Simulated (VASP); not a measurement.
A VASP calculation is set up with these files.

**POSCAR**
```
TiN
1
    0.0000000000     2.1200000000     2.1200000000
    2.1200000000     0.0000000000     2.1200000000
    2.1200000000     2.1200000000     0.0000000000
Ti N
1 2
Direct
  0.0000000000   0.0000000000   0.0000000000
  0.5000000000   0.5000000000   0.5000000000
  0.5200000000   0.5200000000   0.5200000000
```

INCAR:
```
SYSTEM = TiN
PREC = Accurate
ENCUT = 520
EDIFF = 1E-6
NELM = 40
ALGO = Normal
LREAL = .FALSE.
LASPH = .TRUE.
ISMEAR = 1
SIGMA = 0.1
GGA = PE
LMAXMIX = 4
LWAVE = .FALSE.
LCHARG = .FALSE.
ISIF = 2
```

**KPOINTS**
```
Automatic mesh
0
Gamma
11 11 11
0 0 0
```

POTCAR, in this order: Ti_sv N (PBE.64 set). Program: vasp_std.

What VASP printed:

File standard output:
```
 POSCAR found type information on POSCAR TiN
 POSCAR found :  2 types and       3 ions
 Reading from existing POTCAR
 Reading from existing POTCAR
 LDA part: xc-table for (Slater+PW92), standard interpolation

 -----------------------------------------------------------------------------
|                                                                             |
|           W    W    AA    RRRRR   N    N  II  N    N   GGGG   !!!           |
|           W    W   A  A   R    R  NN   N  II  NN   N  G    G  !!!           |
|           W    W  A    A  R    R  N N  N  II  N N  N  G       !!!           |
|           W WW W  AAAAAA  RRRRR   N  N N  II  N  N N  G  GGG   !            |
|           WW  WW  A    A  R   R   N   NN  II  N   NN  G    G                |
|           W    W  A    A  R    R  N    N  II  N    N   GGGG   !!!           |
|                                                                             |
|     The distance between some ions is very small. Please check the          |
|     nearest-neighbor list in the OUTCAR file.                               |
|     I HOPE YOU KNOW WHAT YOU ARE DOING!                                     |
|                                                                             |
 -----------------------------------------------------------------------------

 POSCAR, INCAR and KPOINTS ok, starting setup
 WAVECAR not read
 entering main loop
       N       E                     dE             d eps       ncg     rms          rms(c)
DAV:   1     0.198280947375E+04    0.19828E+04   -0.14296E+04  4419   0.188E+03
DAV:   2     0.173558898022E+04   -0.24722E+03   -0.24457E+03  4625   0.582E+02
DAV:   3     0.172130553852E+04   -0.14283E+02   -0.14146E+02  5763   0.140E+02
DAV:   4     0.172080915980E+04   -0.49638E+00   -0.49226E+00  5720   0.227E+01
DAV:   5     0.172080059442E+04   -0.85654E-02   -0.85652E-02  5702   0.290E+00    0.126E+02
DAV:   6     0.173713153850E+04    0.16331E+02   -0.11311E+01  5451   0.602E+01    0.678E+01
DAV:   7     0.174164914697E+04    0.45176E+01   -0.18811E+01  5423   0.508E+01    0.559E+00
DAV:   8     0.174169084682E+04    0.41700E-01   -0.10299E+00  4744   0.136E+01    0.356E+00
DAV:   9     0.174172153001E+04    0.30683E-01   -0.22174E-01  6554   0.639E+00    0.130E+00
DAV:  10     0.174172586538E+04    0.43354E-02   -0.31650E-02  6207   0.308E+00    0.190E-01
DAV:  11     0.174172581949E+04   -0.45891E-04   -0.18947E-03  5186   0.651E-01    0.731E-02
DAV:  12     0.174172580894E+04   -0.10552E-04   -0.98264E-05  5769   0.124E-01    0.139E-02
DAV:  13     0.174172580789E+04   -0.10552E-05   -0.62548E-06  5923   0.431E-02    0.780E-03
DAV:  14     0.174172580840E+04    0.51301E-06   -0.20602E-06  3645   0.257E-02
   1 F= 0.17417258E+04 E0= 0.17417261E+04  d E =-.935109E-03
```

**OUTCAR**
```
------------------------ aborting loop because EDIFF is reached ----------------------------------------
  FORCE on cell =-STRESS in cart. coord.  units (eV):
  Direction    XX          YY          ZZ          XY          YZ          ZX
  --------------------------------------------------------------------------------------
  Total      825.4030314    825.4030314    825.4030314    804.8062591    804.8062591    804.8062591
  in kB    69396.7390557  69396.7390557  69396.7390557  67665.0409927  67665.0409927  67665.0409927
  external PRESSURE =   69396.7390557 kB  Pullay stress =       0.0000000 kB
  volume of cell :       19.06
      direct lattice vectors                 reciprocal lattice vectors
     0.000000000  2.120000000  2.120000000    -0.235849057  0.235849057  0.235849057
     2.120000000  0.000000000  2.120000000     0.235849057 -0.235849057  0.235849057
     2.120000000  2.120000000  0.000000000     0.235849057  0.235849057 -0.235849057
 POSITION                                       TOTAL-FORCE (eV/Angst)
 -----------------------------------------------------------------------------------
      0.00000      0.00000      0.00000         0.014217      0.014217      0.014217
      2.12000      2.12000      2.12000     -9488.724706  -9488.724706  -9488.724706
      2.20480      2.20480      2.20480      9488.710489   9488.710489   9488.710489
 -----------------------------------------------------------------------------------
    total drift:                               -0.000134     -0.000134     -0.000134
  FREE ENERGIE OF THE ION-ELECTRON SYSTEM (eV)
  ---------------------------------------------------
  free  energy   TOTEN  =      1741.7258083987 eV

  energy  without entropy=     1741.7267435072  energy(sigma->0) =     1741.72612010
```
(Selected blocks of OUTCAR.)

Read input and log: which fault does this run have?
A. Methfessel-Paxton smearing was used on a material with a gap
B. one atom is typed twice, on or next to the same site
C. IBRION is misspelt, so VASP ignores the line and takes its default
D. a metal was run with a tiny SIGMA on a coarse mesh

B, one atom is typed twice, on or next to the same site. The run ends without an error.

To mend it, correct POSCAR.
### POSCAR
```
TiN
1
    0.0000000000     2.1200000000     2.1200000000
    2.1200000000     0.0000000000     2.1200000000
    2.1200000000     2.1200000000     0.0000000000
Ti N
1 1
Direct
  0.0000000000   0.0000000000   0.0000000000
  0.5000000000   0.5000000000   0.5000000000
```
The mended run (PBE GGA, plane waves, VASP's PBE PAW potentials (set 64)) converges, and its OSZICAR ends with
```
   1 F= -.19627626E+02 E0= -.19627128E+02  d E =-.149262E-02
```
